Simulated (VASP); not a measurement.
# Li3SeF (Pm-3m) in VASP: further runs, part 2 of 2

VASP 6.6.1.

**4. Relaxation of cell and atoms, PBEsol**

This run uses another cell than the first one, of 20.55 Å³/atom, 0.624 times its volume.

Input file INCAR:

```
SYSTEM = Li3SeF
PREC     = Accurate       ! precision mode
ENCUT    = 600            ! plane-wave cutoff, eV
EDIFF    = 1E-7           ! SCF threshold, eV
ISMEAR   = 0              ! smearing method
SIGMA    = 0.02           ! smearing width, eV
LREAL    = .False.        ! projectors in reciprocal space
LASPH    = .True.         ! aspherical terms in the spheres
NELM     = 80             ! most SCF steps
ALGO     = Normal         ! electronic algorithm
ISIF     = 3              ! what is computed and relaxed
LWAVE    = .False.        ! write WAVECAR
LCHARG   = .False.        ! write CHGCAR
GGA      = PS             ! functional
IBRION   = 2              ! ionic algorithm
NSW      = 100            ! ionic steps
EDIFFG   = -0.005         ! ionic threshold
```

Input file KPOINTS:

```
Automatic mesh
0
Gamma
  6 6 6
  0 0 0
```

Input file POSCAR:

```
Li3SeF
1.0
    4.6837001709      0.0000000000      0.0000000000
    0.0000000000      4.6837001709      0.0000000000
    0.0000000000      0.0000000000      4.6837001709
F Se Li
1 1 3
Direct
    0.0000000000      0.0000000000      0.0000000000
    0.5000000000      0.5000000000      0.5000000000
    0.5000000000      0.5000000000      0.0000000000
    0.5000000000      0.0000000000      0.5000000000
    0.0000000000      0.5000000000      0.5000000000
```

Potentials or basis: VASP PAW PBE potentials, release 64 (F, Se, Li_sv).

Command:

```console
$ cat potpaw_PBE.64/F/POTCAR potpaw_PBE.64/Se/POTCAR potpaw_PBE.64/Li_sv/POTCAR > POTCAR
$ mpirun -np 1 vasp_std > vasp.out
```

OUTCAR:

```text
SYSTEM = Li3SeF
   PREC = Accurate
   ENCUT = 600
   EDIFF = 1E-7
   ISMEAR = 0
   LREAL = .False.
   LASPH = .True.
   NELM = 80
   ISIF = 3
   GGA = PS
   IBRION = 2
   NSW = 100
   EDIFFG = -0.005

 ion  position               nearest neighbor table
   1  0.000  0.000  0.000-
   2  0.500  0.500  0.500-   3 2.34   4 2.34   5 2.34   3 2.34   4 2.34   5 2.34
   3  0.500  0.500  0.000-   2 2.34   2 2.34
   4  0.500  0.000  0.500-   2 2.34   2 2.34
   5  0.000  0.500  0.500-   2 2.34   2 2.34

  LATTYP: Found a simple cubic cell.
 ALAT       =     4.6837001709

  Lattice vectors:

 A1 = (   4.6837001709,   0.0000000000,   0.0000000000)
 A2 = (   0.0000000000,   4.6837001709,   0.0000000000)
 A3 = (   0.0000000000,   0.0000000000,   4.6837001709)

Analysis of symmetry for initial positions (statically):
=====================================================================
 Subroutine PRICEL returns:
 Original cell was already a primitive cell.

 Routine SETGRP: Setting up the symmetry group for a
 simple cubic supercell.
[... 190 lines left out ...]
     11      -1.6459      2.00000
     12       1.8827      0.00000
     13       5.4856      0.00000
     14       5.4856      0.00000
[... 329 lines left out ...]
      2     -45.4653      2.00000
      3     -45.4653      2.00000
      4     -20.0289      2.00000
      5     -12.4272      2.00000
      6      -2.4306      2.00000
      7      -2.4306      2.00000
      8      -2.4306      2.00000
      9      -2.0409      2.00000
     10      -2.0409      2.00000
     11      -2.0409      2.00000
     12       3.2287      0.00000
     13       3.2287      0.00000
     14       3.2287      0.00000
     15       7.9404      0.00000

------------------------ aborting loop because EDIFF is reached ----------------------------------------

  FORCE on cell =-STRESS in cart. coord.  units (eV):
  Direction    XX          YY          ZZ          XY          YZ          ZX
  --------------------------------------------------------------------------------------
  -------------------------------------------------------------------------------------
  Total       -0.0135346     -0.0135346     -0.0135346     -0.0000000      0.0000000     -0.0000000
  in kB       -0.2110521     -0.2110521     -0.2110521     -0.0000000      0.0000000     -0.0000000
  external PRESSURE =      -0.2110521 kB  Pullay stress =       0.0000000 kB

 VOLUME and BASIS-vectors are now :
 -----------------------------------------------------------------------------
  energy-cutoff  :      600.00
  volume of cell :      102.75
      direct lattice vectors                 reciprocal lattice vectors
     4.683700171  0.000000000  0.000000000     0.213506408  0.000000000  0.000000000
     0.000000000  4.683700171  0.000000000     0.000000000  0.213506408  0.000000000
     0.000000000  0.000000000  4.683700171     0.000000000  0.000000000  0.213506408

 POSITION                                       TOTAL-FORCE (eV/Angst)
 -----------------------------------------------------------------------------------
      0.00000      0.00000      0.00000         0.000000      0.000000      0.000000
      2.34185      2.34185      2.34185         0.000000      0.000000      0.000000
      2.34185      2.34185      0.00000         0.000000      0.000000      0.000000
      2.34185      0.00000      2.34185         0.000000      0.000000      0.000000
      0.00000      2.34185      2.34185         0.000000      0.000000      0.000000
 -----------------------------------------------------------------------------------
    total drift:                                0.000000      0.000000     -0.000000

  FREE ENERGIE OF THE ION-ELECTRON SYSTEM (eV)
  ---------------------------------------------------
  free  energy   TOTEN  =       -18.3313994474 eV

  energy  without entropy=      -18.3313994474  energy(sigma->0) =      -18.33139945

 reached required accuracy - stopping structural energy minimisation
```

OSZICAR:

```text
N       E                     dE             d eps       ncg     rms          rms(c)
DAV:   1     0.129250313904E+03    0.12925E+03   -0.10244E+04   600   0.151E+03
DAV:   2    -0.225240886496E+01   -0.13150E+03   -0.12840E+03   761   0.313E+02
DAV:   3    -0.186235040860E+02   -0.16371E+02   -0.16326E+02  1100   0.828E+01
DAV:   4    -0.197570575422E+02   -0.11336E+01   -0.11331E+01   866   0.265E+01
DAV:   5    -0.198883270148E+02   -0.13127E+00   -0.13127E+00   981   0.560E+00    0.653E+00
DAV:   6    -0.184032997234E+02    0.14850E+01   -0.55211E+00   621   0.160E+01    0.362E+00
DAV:   7    -0.183133412526E+02    0.89958E-01   -0.77867E-01   874   0.546E+00    0.177E+00
DAV:   8    -0.183130157153E+02    0.32554E-03   -0.12325E-01   841   0.225E+00    0.631E-01
DAV:   9    -0.183288857270E+02   -0.15870E-01   -0.32864E-02   949   0.125E+00    0.198E-01
DAV:  10    -0.183305427346E+02   -0.16570E-02   -0.15631E-03   874   0.271E-01    0.123E-01
DAV:  11    -0.183313751974E+02   -0.83246E-03   -0.82405E-04   719   0.192E-01    0.222E-02
DAV:  12    -0.183313963077E+02   -0.21110E-04   -0.90556E-05   880   0.730E-02    0.856E-03
DAV:  13    -0.183313992445E+02   -0.29368E-05   -0.67317E-06   883   0.173E-02    0.402E-03
DAV:  14    -0.183313994806E+02   -0.23603E-06   -0.81509E-07   891   0.626E-03    0.678E-04
DAV:  15    -0.183313994474E+02    0.33128E-07   -0.70810E-08   643   0.219E-03
   1 F= -.18331399E+02 E0= -.18331399E+02  d E =-.183314E+02
```

Run time: 24 s. Hardware: 1 thread of Intel Xeon Platinum 8488C (Sapphire Rapids), shared host; peak memory 0.25 GiB.

What came out:

```
Free energy             : -18.3314 eV
Pressure after relaxing : 0.0 GPa
Band gap on the k mesh  : 3.40 eV, indirect (least direct gap 3.53 eV)
```

Final structure:
```cif
data_structure
_symmetry_space_group_name_H-M 'P 1'
_symmetry_Int_Tables_number 1
_cell_length_a 4.6837
_cell_length_b 4.6837
_cell_length_c 4.6837
_cell_angle_alpha 90.000
_cell_angle_beta 90.000
_cell_angle_gamma 90.000
_cell_volume 102.75
loop_
_atom_site_label
_atom_site_type_symbol
_atom_site_fract_x
_atom_site_fract_y
_atom_site_fract_z
_atom_site_occupancy
F1 F 0.00000 0.00000 0.00000 1
Se1 Se 0.50000 0.50000 0.50000 1
Li1 Li 0.50000 0.50000 0.00000 1
Li2 Li 0.50000 0.00000 0.50000 1
Li3 Li 0.00000 0.50000 0.50000 1
```

Caveat: the cutoff is under 1.25 times the usual one of these potentials, so pressure, stress and relaxed cells hold a basis-set (Pulay) error; the relaxation stopped at its first step, so nothing moved; the PAW data sets were made with another functional, which shifts forces and pressure a little. PBEsol gaps usually lie below the measured ones, often by a third to a half.

**5. Summary**

```tsv
task	cell	k mesh	cutoff (eV)	smearing	gap on the mesh (eV)
single point	Pm-3m, 32.91 Å³/atom	4 × 4 × 4	520	gaussian 0.1 eV	2.15
single point	Pm-3m, 20.55 Å³/atom	6 × 6 × 6	520	gaussian 0.02 eV	3.40
relaxation of cell and atoms	relaxed	6 × 6 × 6	600	gaussian 0.02 eV	3.40
```

Alike in all rows: level PBEsol; potentials or basis VASP PAW PBE potentials, release 64 (F, Se, Li_sv); no spin polarisation.

Caveats: the cutoff is under 1.25 times the usual one of these potentials, so pressure, stress and relaxed cells hold a basis-set (Pulay) error; the PAW data sets were made with another functional, which shifts forces and pressure a little; the relaxation stopped at its first step, so nothing moved (some runs).

Absolute energies hang on the potentials; compare differences alone.
